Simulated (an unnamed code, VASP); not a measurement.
# GaP in two plane-wave programs

Wanted: the spread between two codes on one cell, functional and k mesh. The cell is generated by rule, not measured, and may not be a known phase. The structure shown is the end of the unnamed-code relaxation below.

Program: the unnamed code. Level of theory: plane waves, with VASP 6.6.1 beside it; r2SCAN. Results are calculated unless marked as measured.

## Step 1: Set-up

The structure is trigonal, space group R3m (No. 160). Conventional cell: a = 3.896 Å, b = 3.896 Å, c = 9.401 Å, α = 90.00°, β = 90.00°, γ = 120.00°. Nearest to Ga lie 4 P at 2.36 to 2.38 Å. Nearest to P lie 4 Ga at 2.36 to 2.38 Å. Farther neighbours are not listed.

## Step 2: unnamed code: relaxation, r2SCAN

The unnamed code runs on its default PAW (the set named soft_2) files.

This run makes the geometry at which the two programs are then compared.

File input.yaml:

```yaml
crystal:
  lattice:
    - [3.896, 0.0, 0.0]
    - [-1.948, 3.3740349731, 0.0]
    - [0.0, 0.0, 9.543871488]
  atoms:
    - { symbol: Ga, position: [0.0, 0.0, 0.0] }
    - { symbol: P, position: [0.0, 0.0, 0.25] }
    - { symbol: Ga, position: [0.3333333333, 0.6666666667, 0.3333333333] }
    - { symbol: P, position: [0.3333333333, 0.6666666667, 0.5833333333] }
    - { symbol: Ga, position: [0.6666666667, 0.3333333333, 0.6666666667] }
    - { symbol: P, position: [0.6666666667, 0.3333333333, 0.9166666667] }
kpoints:
  mp_grid: { grid: [8, 8, 4] }
scf:
  occupations: { method: fixed }
  max_iter: 120
hamiltonian:
  xc: r2scan
output: {}
relax:
  f_tol: 0.01
  max_steps: 40
  cell: { fix: [a, b, angles] }
```

The run is started by

```
$ dft run input.yaml --threads 4 --pin off --max-ram 10240MiB --backend cpu --events-out ev --progress --plain --runs-dir out
```

Numbers of over 12 decimals in the logs are rounded to 6 here.

The program printed:

```text
Engine: dft, x86_64-unknown-linux-gnu
Pseudopotentials: kind: paw
Pseudopotential: Ga, paw, valence charge 13, recommended cutoff 500 eV (meta_gga), Ga.paw
Pseudopotential: P, paw, valence charge 5, recommended cutoff 500 eV (meta_gga), P.paw
Functional definition: r2SCAN
  parameter k0 = 0.174
  parameter k1 = 0.065
  parameter a1 = 4.9479
  exchange = r2scan_x(k0 = k0, k1 = k1, a1 = a1)
  correlation = r2scan_c
Crystal: 6 atoms, lattice volume = 125.456 Å³
Basis set: ecut = 500 eV, 3185 PW (Γ), exchange–correlation on 120×120×288 points (64 copies of the dense FFT grid, shifted against one another)
Bands: 33, of which v1, the nominal top of the filled ones, is band 27 counted from 1 (26 counted from 0)
Symmetry: 18 space group operations
Space group: R3m (ITA 160), of the structure as read, at distance tolerance 5.0e-5 Å
k-points: 35 of 256 (time reversal used)
Non-local potential: Ga, projectors of the file, l = 0: 2, l = 1: 2, l = 2: 3, l = 3: 1
Non-local potential: P, projectors of the file, l = 0: 2, l = 1: 2, l = 2: 2
PAW form: soft (Blöchl's): semilocal exchange-correlation on the pseudo side does not see the compensation charge
PAW frozen core: Ga, regenerated for the run's functional (the file was generated under x = pbe(κ = 0.804, μ = 0.219515), c = pbe(β = 0.066725))
PAW frozen core: P, regenerated for the run's functional (the file was generated under x = pbe(κ = 0.804, μ = 0.219515), c = pbe(β = 0.066725))
PAW one-centre angular grid: Ga, 590 points (default); XC on 160 Gauss nodes
PAW one-centre angular grid: P, 302 points (default); XC on 160 Gauss nodes
Initial density: superposition of atomic densities (neutral atoms: chi_scale 0, normalization atom), corrected by the library's trained network
Initial wavefunctions: pseudopotential atomic-orbital guess
Functional: x = r2scan, c = r2scan; τ floored in thin density (d = 2e-4 eV/Å³)
SCF iter   1: F=—  HF=-13651.398509 eV  |F-HF|=—  |Δ(HF+E_count)|=         —  Δρ=8.60e-3  dr2=5.69e-2  dr2_τ=1.92e-2  ethr=1.77e-3  ⟨swp⟩=5.3  Hψ=4325  notcnv=0  defer=105
preconditioner: auto → Resta (q_TF=auto, 2.371 Å⁻¹)  ε∞=3.8  [insulator: Δε(μ)=1.862 eV  Ē_g=14.622 eV  n_scr=36 (ndim 8)  ℏωp=24.4 eV  f_vac=0.018  ε∞_Penn≈3.8]
SCF iter   2: F=—  HF=-13651.419587 eV  |F-HF|=—  |Δ(HF+E_count)|=   2.11e-2  Δρ=2.06e-3  dr2=3.75e-3  dr2_τ=2.72e-4  ethr=1.05e-4  ⟨swp⟩=2.9  Hψ=2526  notcnv=0  defer=131
SCF iter   3: F=—  HF=-13651.417959 eV  |F-HF|=—  |Δ(HF+E_count)|=   1.63e-3  Δρ=1.91e-3  dr2=2.14e-3  dr2_τ=3.13e-5  ethr=6.95e-6  ⟨swp⟩=2.2  Hψ=2125  notcnv=0  defer=99
automatic band count: iteration 3 solves 32 bands in place of 33: the levels show a gap, and the empty bands left out lie too high to hold charge; the band table lists the bands solved (type scf.n_extra_bands for more)
SCF iter   4: F=—  HF=-13651.418176 eV  |F-HF|=—  |Δ(HF+E_count)|=   2.17e-4  Δρ=2.90e-4  dr2=8.48e-5  dr2_τ=2.45e-6  ethr=3.97e-6  ⟨swp⟩=2.0  Hψ=1179  notcnv=0  defer=99
SCF iter   5: F=—  HF=-13651.418193 eV  |F-HF|=—  |Δ(HF+E_count)|=   1.70e-5  Δρ=6.16e-5  dr2=5.58e-6  dr2_τ=3.12e-7  ethr=1.57e-7  ⟨swp⟩=2.0  Hψ=1475  notcnv=0  defer=88
SCF iter   6: F=—  HF=-13651.418196 eV  |F-HF|=—  |Δ(HF+E_count)|=   3.57e-6  Δρ=7.63e-6  dr2=1.23e-7  dr2_τ=6.28e-9  ethr=1.03e-8  ⟨swp⟩=2.5  Hψ=1779  notcnv=0  defer=90
SCF iter   7: F=-13651.418196 eV  HF=-13651.418196 eV  |F-HF|=1.94e-9  |Δ(HF+E_count)|=   3.02e-8  Δρ=2.05e-6  dr2=5.34e-9  dr2_τ=7.23e-11  ethr=1.85e-10  ⟨swp⟩=4.7  Hψ=4154  notcnv=0
SCF 1 converged in 7 iterations: F = -13651.418196 eV  dr2 = 5.34e-9
  greatest PAW one-centre occupation: 0.993 electrons in one spin orbital (limit 2), on the Ga atom at site 4 (counted from 0), in its partial waves of l = 2
relax step   1: F+E_penalty+E_count = -13651.41819638 eV  Δ(F+E_penalty+E_count) = +0.000e0 eV  max|allowed force component| = 2.905e-4 eV/Å  Δτ_max = 0.0000 Å  P = -2.619 GPa  Ω = 125.456 Å³  fix = [a, b, alpha, beta, gamma]  reactions: a -2.610, b -2.610 GPa  (7 SCF iters, dr2 threshold 1.00e-7 eV, accepted)
[...]
relax step   2: F+E_penalty+E_count = -13651.43391543 eV  Δ(F+E_penalty+E_count) = -1.572e-2 eV  max|allowed force component| = 5.809e-2 eV/Å  Δτ_max = 0.0094 Å  P = -1.388 GPa  Ω = 123.508 Å³  energy of the carried Pulay correction = +5.162e-4 eV  fix = [a, b, alpha, beta, gamma]  reactions: a -2.024, b -2.024 GPa  (6 SCF iters, dr2 threshold 6.00e-7 eV, accepted)
[...]
relax step   3: F+E_penalty+E_count = -13651.43435118 eV  Δ(F+E_penalty+E_count) = -4.358e-4 eV  max|allowed force component| = 2.177e-2 eV/Å  Δτ_max = 0.0021 Å  P = -1.429 GPa  Ω = 123.579 Å³  energy of the carried Pulay correction = +4.973e-4 eV  fix = [a, b, alpha, beta, gamma]  reactions: a -2.098, b -2.098 GPa  (4 SCF iters, dr2 threshold 2.11e-7 eV, accepted)
[...]
relax step   4: F+E_penalty+E_count = -13651.43442379 eV  Δ(F+E_penalty+E_count) = -7.261e-5 eV  max|allowed force component| = 7.940e-4 eV/Å  Δτ_max = 0.0011 Å  P = -1.424 GPa  Ω = 123.575 Å³  energy of the carried Pulay correction = +4.982e-4 eV  fix = [a, b, alpha, beta, gamma]  reactions: a -2.127, b -2.127 GPa  (4 SCF iters, dr2 threshold 2.96e-8 eV, accepted)
[...]
relax step   5: F+E_penalty+E_count = -13651.43393893 eV  Δ(F+E_penalty+E_count) = +4.849e-4 eV  max|allowed force component| = 7.625e-4 eV/Å  Δτ_max = 0.0000 Å  P = -1.426 GPa  Ω = 123.575 Å³  fix = [a, b, alpha, beta, gamma]  reactions: a -2.129, b -2.129 GPa  stress off target by 2.04e-2 GPa on what of the cell is left free  SCF on the basis re-selected at this cell (its energy is not comparable with the rows above)  (6 SCF iters)
basis re-selected at this cell: Δ(F+E_penalty+E_count) = +4.849e-4 eV, ΔP = -0.003 GPa vs the last step (what re-selecting the basis moved, of the pressure what is left beyond the Pulay correction that the steps carried, after the strain that the cell walked since its last selection, with what the two solves' SCF thresholds leave and, on support functions, any second-order correction that the steps lacked; it is no m [...]
SCF converged after 6 iterations
Free energy (F): -13651.433939 eV
Harris-Foulkes:  -13651.433939 eV  (|F-HF|=7.28e-12)
Internal energy: -13651.433939 eV  (E = F + TS)
E sigma→0 (E₀):  -13651.433939 eV
Fermi energy:    6.752834 eV
--- Per-component energies (eV) ---
  E_band       = -212.506178
  E_kinetic    = 554.741503
  E_local      = -6642.952747  (includes V_loc(G=0)·N_el)
  E_nonlocal   = 1381.375272
  E_hartree    = 3074.701616
  E_xc         = -362.073712
  E_vxc        = -373.254812  (∫ρ·V_xc dr)
  E_paw        = -7739.861269  (= ΣΔE_a)
  E_vpaw       = -1299.821725  (= ΣTr[D̂ρ^β])
  E_aug_tail   = -0.000137  (compensation charges beyond the density's cutoff)
  E_vtau       = 18.003180  (kinetic-family band-sum trace: ∫τ·v_τ [+ j·A + Jᵃ·Aᵃ] dr)
  E_ewald      = -3915.132728
  E_core_change = -2.231736  (= ΣΔE_core)
  E_smearing   = -0.000000  (= −TS)
  E_closure    = -0.000000  (closes the sum)
  Σ components = -13651.433939   (vs F -13651.433939, Δ=0.00e0)
--- Forces (eV/Å), atoms counted from 1 ---
  atom   1  Ga     0.00000000    -0.00000000     0.00076244
  atom   2  P     -0.00000000     0.00000000    -0.00076252
  atom   3  Ga    -0.00000000    -0.00000000     0.00076244
  atom   4  P      0.00000000     0.00000000    -0.00076252
  atom   5  Ga     0.00000000    -0.00000000     0.00076244
  atom   6  P      0.00000000     0.00000000    -0.00076252
  max |Σ_I F_I| component: 2.35e-7 eV/Å
--- Stress (GPa, compression-positive) ---
       -2.128977       0.000000       0.000000
        0.000000      -2.128977       0.000000
       -0.000000       0.000000      -0.020429
  P = ⅓ Tr σ = -1.4261 GPa (-14.261 kbar)
--- Relaxed structure (4 steps of the walk, 4 accepted, 1 SCFs on fresh bases) ---
  F+E_penalty+E_count = -13651.43393893 eV   max|allowed force component| = 7.625e-4 eV/Å   (the final SCF, on the basis selected at the relaxed cell)
  cell:  # Å, volume = 123.5754 Å³
    - [3.896000, 0, 0]
    - [-1.948000, 3.374035, 0]
    - [0, 0, 9.400773]
  atoms:
    - { symbol: Ga, position: [0, 0, -0.000651511] }
    - { symbol: P, position: [0, 0, 0.250652] }
    - { symbol: Ga, position: [0.333333, 0.666667, 0.332682] }
    - { symbol: P, position: [0.333333, 0.666667, 0.583985] }
    - { symbol: Ga, position: [0.666667, 0.333333, 0.666015] }
    - { symbol: P, position: [0.666667, 0.333333, 0.917318] }
```

Elapsed: 26 s, on 4 threads of Intel Xeon Platinum 8259CL at 2.50GHz (Skylake/Cascade Lake), shared host; peak memory 0.75 GiB.

The column dr2 measures how far the density is from self-consistency, as an energy; F and HF (Harris–Foulkes) agree once it is small.

## Step 3: VASP: single point, r2SCAN

The same cell, functional and mesh now go to VASP, with its own data sets.

Lines of VASP's logs that name or quote its potential files are left out.

File INCAR:

```
SYSTEM = GaP
PREC = Accurate
ENCUT = 550
EDIFF = 1E-06
NELM = 120
ISMEAR = 0
SIGMA = 0.01
LREAL = .FALSE.
ALGO = Normal
METAGGA = R2SCAN
LASPH = .TRUE.
NBANDS = 33
LORBIT = 11
LWAVE = .FALSE.
LCHARG = .FALSE.
ISIF = 2
GGA_COMPAT = .FALSE.
EFERMI = MIDGAP
LMIXTAU = .TRUE.
KPAR = 2
```

File POSCAR:

```
GaP
1.0
    3.8960000000      0.0000000000      0.0000000000
   -1.9480000000      3.3740349731      0.0000000000
    0.0000000000      0.0000000000      9.4007730178
Ga P
3 3
Direct
    0.0000000000      0.0000000000      0.9993484893
    0.3333333333      0.6666666667      0.3326818227
    0.6666666667      0.3333333333      0.6660151560
    0.0000000000      0.0000000000      0.2506515107
    0.3333333333      0.6666666667      0.5839848440
    0.6666666667      0.3333333333      0.9173181773
```

File KPOINTS:

```
Automatic mesh
0
Gamma
8 8 4
0 0 0
```

Potentials, in the order of the species: Ga_d and P (PBE family, release 64).

The run is started by

```
$ mpirun -np 2 vasp_std
```

The program printed:

```text
[banner, memory and clock lines left out]
running    2 mpi-ranks, on    1 nodes
 distrk:  each k-point on    1 cores,    2 groups
 distr:  one band on    1 cores,    1 groups

 POSCAR found type information on POSCAR GaP
 POSCAR found :  2 types and       6 ions
|                                                                             |
|               ----> ADVICE to this user running VASP <----                  |
|                                                                             |
|     You enforced a specific xc type in the INCAR file but a different       |
|     [... a line on the potential file left out ...]
|     I HOPE YOU KNOW WHAT YOU ARE DOING!                                     |
|                                                                             |

 LDA part: xc-table for (None), standard interpolation
 POSCAR, INCAR and KPOINTS ok, starting setup
 FFT: planning ... GRIDC
 FFT: planning ... GRID_SOFT
 FFT: planning ... GRID
 WAVECAR not read
 entering main loop
       N       E                     dE             d eps       ncg     rms          rms(c)
DAV:   1     0.393909889502E+03    0.39391E+03   -0.27456E+04  2430   0.255E+03
DAV:   2    -0.872738670935E+01   -0.40264E+03   -0.39258E+03  2422   0.576E+02
DAV:   3    -0.683681777583E+02   -0.59641E+02   -0.58499E+02  2746   0.164E+02
DAV:   4    -0.711558746250E+02   -0.27877E+01   -0.27793E+01  2929   0.365E+01
DAV:   5    -0.712185158264E+02   -0.62641E-01   -0.62590E-01  3062   0.522E+00    0.829E+00
DAV:   6    -0.681326647134E+02    0.30859E+01   -0.20747E+00  3276   0.199E+01    0.533E+00
DAV:   7    -0.629669459005E+02    0.51657E+01   -0.10086E+00  2512   0.614E+00    0.221E+00
DAV:   8    -0.643845305897E+02   -0.14176E+01   -0.13437E+00  2492   0.635E+00    0.733E-01
DAV:   9    -0.643676636688E+02    0.16867E-01   -0.17785E-01  2575   0.337E+00    0.579E-01
DAV:  10    -0.643256461730E+02    0.42017E-01   -0.77838E-02  2445   0.206E+00    0.389E-01
DAV:  11    -0.643715857318E+02   -0.45940E-01   -0.53502E-02  2509   0.168E+00    0.848E-02
DAV:  12    -0.643732268226E+02   -0.16411E-02   -0.40758E-03  2905   0.532E-01    0.133E-01
DAV:  13    -0.643734267670E+02   -0.19994E-03   -0.20221E-04  2852   0.890E-02    0.167E-01
DAV:  14    -0.643732261659E+02    0.20060E-03   -0.68775E-04  2570   0.161E-01    0.316E-02
DAV:  15    -0.643735066351E+02   -0.28047E-03   -0.20163E-04  2592   0.134E-01    0.329E-02
DAV:  16    -0.643736571117E+02   -0.15048E-03   -0.95832E-05  2676   0.643E-02    0.297E-02
DAV:  17    -0.643736710658E+02   -0.13954E-04   -0.35057E-05  2803   0.365E-02    0.274E-02
DAV:  18    -0.643736940201E+02   -0.22954E-04   -0.18104E-05  2137   0.322E-02    0.153E-02
DAV:  19    -0.643736994462E+02   -0.54261E-05   -0.35180E-06  2458   0.138E-02    0.116E-02
DAV:  20    -0.643736999960E+02   -0.54984E-06   -0.19965E-06  1899   0.955E-03
   1 F= -.64373700E+02 E0= -.64373700E+02  d E =0.000000E+00
```

Parts of OUTCAR (step 3):

```text
ion  position               nearest neighbor table
   1  0.000  0.000  0.999-   4 2.36   6 2.38   6 2.38   6 2.38
   2  0.333  0.667  0.333-   5 2.36   4 2.38   4 2.38   4 2.38
   3  0.667  0.333  0.666-   6 2.36   5 2.38   5 2.38   5 2.38
   4  0.000  0.000  0.251-   1 2.36   2 2.38   2 2.38   2 2.38
   5  0.333  0.667  0.584-   2 2.36   3 2.38   3 2.38   3 2.38
   6  0.667  0.333  0.917-   3 2.36   1 2.38   1 2.38   1 2.38

  LATTYP: Found a hexagonal cell.
 ALAT       =     3.8960000000
 C/A-ratio  =     2.4129294194

 Subroutine GETGRP returns: Found  6 space group operations
 (whereof  6 operations were pure point group operations)

The static configuration has the point symmetry C_3v.

 Found     35 irreducible k-points:

   k-points           NKPTS =     35   k-points in BZ     NKDIM =     35   number of bands    NBANDS=     33

   dimension x,y,z NGX =    30 NGY =   30 NGZ =   72
   dimension x,y,z NGXF=    60 NGYF=   60 NGZF=  144

   ENCUT  =  550.0 eV  40.42 Ry    6.36 a.u.   7.45  7.45 17.98*2*pi/ulx,y,z

   NELECT =      54.0000    total number of electrons

 k-points in reciprocal lattice and weights: Automatic mesh
   0.00000000  0.00000000  0.00000000       0.004
   0.12500000  0.00000000  0.00000000       0.023
   0.25000000  0.00000000  0.00000000       0.023
   0.37500000  0.00000000  0.00000000       0.023
   0.50000000  0.00000000  0.00000000       0.012
   0.12500000  0.12500000  0.00000000       0.023
   0.25000000  0.12500000  0.00000000       0.047
   0.37500000  0.12500000  0.00000000       0.047
   0.25000000  0.25000000  0.00000000       0.023
[...]
0.25000000  0.25000000  0.50000000       0.023
   0.37500000  0.25000000  0.50000000       0.023

 average (electrostatic) potential at core
       1 -70.3446       2 -70.3446       3 -70.3446       4 -86.6251       5 -86.6251
       6 -86.6251

 E-fermi :   5.2337

 k-point     1 :       0.0000    0.0000    0.0000
  band No.  band energies     occupation
    ...
     23       3.2909      2.00000
     24       3.2909      2.00000
     25       4.2472      2.00000
     26       4.2472      2.00000
     27       4.3572      2.00000
     28       6.3523      0.00000
     29       6.3523      0.00000
     30       6.4622      0.00000
     31       8.4217      0.00000
     32       8.4217      0.00000
    ...

 k-point     2 :       0.1250    0.0000    0.0000
  band No.  band energies     occupation
    ...
     23       2.7648      2.00000
     24       2.8408      2.00000
     25       3.3446      2.00000
     26       3.9137      2.00000
     27       4.1253      2.00000
     28       7.1870      0.00000
     29       7.2201      0.00000
     30       7.2715      0.00000
     31       8.5598      0.00000
     32       8.9235      0.00000
    ...

 k-point     3 :       0.2500    0.0000    0.0000
  band No.  band energies     occupation
    ...
     23       1.5759      2.00000
     24       2.1227      2.00000
     25       3.0202      2.00000
     26       3.2971      2.00000
     27       3.4874      2.00000
     28       6.8960      0.00000
     29       7.3688      0.00000
     30       7.7055      0.00000
     31       8.6311      0.00000
     32       8.9093      0.00000
    ...

  Total       -1.7435564     -1.7435564     -0.0746038      0.0000000      0.0000000      0.0000000
  in kB      -22.6055194    -22.6055194     -0.9672512      0.0000000      0.0000000      0.0000000
  external PRESSURE =     -15.3927633 kB  Pullay stress =       0.0000000 kB

  energy-cutoff  :      550.00
  volume of cell :      123.58
      direct lattice vectors                 reciprocal lattice vectors
     3.896000000  0.000000000  0.000000000     0.256673511  0.148190521  0.000000000
    -1.948000000  3.374034973  0.000000000     0.000000000  0.296381042  0.000000000
     0.000000000  0.000000000  9.400773018     0.000000000  0.000000000  0.106374231

 POSITION                                       TOTAL-FORCE (eV/Angst)
 -----------------------------------------------------------------------------------
      0.00000      0.00000      9.39465        -0.000000     -0.000000      0.004819
     -0.00000      2.24936      3.12747         0.000000      0.000000      0.004819
      1.94800      1.12468      6.26106        -0.000000      0.000000      0.004819
      0.00000      0.00000      2.35632         0.000000     -0.000000     -0.004819
     -0.00000      2.24936      5.48991         0.000000      0.000000     -0.004819
      1.94800      1.12468      8.62350         0.000000     -0.000000     -0.004819
 -----------------------------------------------------------------------------------
    total drift:                                0.000005     -0.000002      0.013434

  FREE ENERGIE OF THE ION-ELECTRON SYSTEM (eV)
  ---------------------------------------------------
  free  energy   TOTEN  =       -64.3736999960 eV

  energy  without entropy=      -64.3736999960  energy(sigma->0) =      -64.37370000

 total charge
# of ion       s       p       d       tot
------------------------------------------
    1        0.830   0.828  10.014  11.672
    2        0.830   0.828  10.014  11.672
    3        0.830   0.828  10.014  11.672
    4        1.010   1.530   0.000   2.539
    5        1.010   1.530   0.000   2.539
    6        1.010   1.530   0.000   2.539
--------------------------------------------------
tot          5.518   7.073  30.042  42.633

[... 3 further parts left out ...]
```

The run ends at a pressure of -1.54 GPa, with forces up to 0.0048 eV/Å.

## Step 4: Side by side

Known differences besides the potentials themselves: VASP keeps PBE cores, the unnamed code makes them for the functional; fixed occupations in the unnamed code, narrow Gaussian smearing in VASP; the cutoff is 500 eV in the unnamed code and 550 eV in VASP; the unnamed code's pressure holds a Pulay correction, VASP's none. Total energies have different zeros and are not compared.

Compared:

| quantity | unnamed code | VASP | difference |
| --- | --- | --- | --- |
| pressure (GPa) | -1.43 | -1.54 | +0.11 |
| gap on the k mesh (eV) | 1.757 | 1.753 | +0.004 |

The largest component of a force difference here is 4 meV/Å. A gap on the mesh is an upper bound, since the band edges may lie between its points.

## Step 5: What came out

```
difference in gap on the k mesh (single point, r2SCAN) : 0.0040 eV
```

The difference in gap on the k mesh is 0.0040 eV (single point, r2SCAN), within the 0.08 eV picked in this series as the mark of a large difference. Such differences can come from data sets, numerical settings and the points named under the comparisons, not from the functional's error against experiment.

[Lines on the potential files, build, host, timing and source positions are cut from VASP's logs without a mark.]

[Logs are printed without paths, hosts, clocks, repeated set-up lines and the standing remarks that a program may print on its own settings, such as how far it seeks lower states.]

[Hosts, paths, dates, database ids (printed as entryN), source tags and the programs' standing remarks are cut or masked in the printed files.]

[VASP runs that did not converge can be left out without a line of their own.]
